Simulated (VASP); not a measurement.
A run of VASP 6.6.1 is set up as follows.

INCAR

```
SYSTEM = SnSeS
PREC     = Accurate       ! precision mode
ENCUT    = 520            ! plane-wave cutoff, eV
EDIFF    = 1E-6           ! SCF threshold, eV
ISMEAR   = 0              ! smearing method
SIGMA    = 0.1            ! smearing width, eV
LREAL    = .False.        ! projectors in reciprocal space
LASPH    = .True.         ! aspherical terms in the spheres
NELM     = 100            ! most SCF steps
ALGO     = Normal         ! electronic algorithm
ISIF     = 2              ! what is computed and relaxed
LWAVE    = .False.        ! write WAVECAR
LCHARG   = .False.        ! write CHGCAR
LDIPOL   = .True.       
IDIPOL   = 3            
DIPOL    = 0.5 0.5 0.500
GGA      = PE             ! functional
IVDW     = 12             ! dispersion correction
NBANDS   = 20             ! bands
```

Contents of KPOINTS:

```
regular mesh
0
Gamma
  9 9 1
  0 0 0
```

The input POSCAR:

```
SnSeS
1.0
    3.6699544077      0.0000000000      0.0000000000
   -1.8349772039      3.1782737478      0.0000000000
    0.0000000000      0.0000000000     32.0000000000
Sn S Se
1 1 1
Direct
    0.0000000000      0.0000000000      0.5016761037
    0.3333333333      0.6666666667      0.5512550525
    0.3333333333      0.6666666667      0.4470688438
```

Potentials or basis: VASP PAW PBE potentials, release 64 (Sn_d, S, Se).

Run with:

```sh
$ cat potpaw_PBE.64/Sn_d/POTCAR potpaw_PBE.64/S/POTCAR potpaw_PBE.64/Se/POTCAR > POTCAR
$ mpirun -np 1 vasp_std > vasp.out
```

Question: Predict the largest force.

Answer: 0.021 eV/Å.

Question: Predict the band gap on the k mesh.

Answer: 0.23 eV, indirect (least direct gap 0.61 eV).

Forces on the atoms (eV/Å):
```
Sn   0.000  0.000  0.021
S    0.000  0.000 -0.005
Se   0.000  0.000 -0.015
```

Caveat: spin-orbit coupling is left out, which moves the levels of the heavy elements.

Cost: the PBE+D3(BJ) single point behind this (3 atoms in its input) took 3.6 min (wall time) on one MPI rank of Intel Xeon Platinum 8259CL (Skylake/Cascade Lake). The host was shared, so the time is rough.
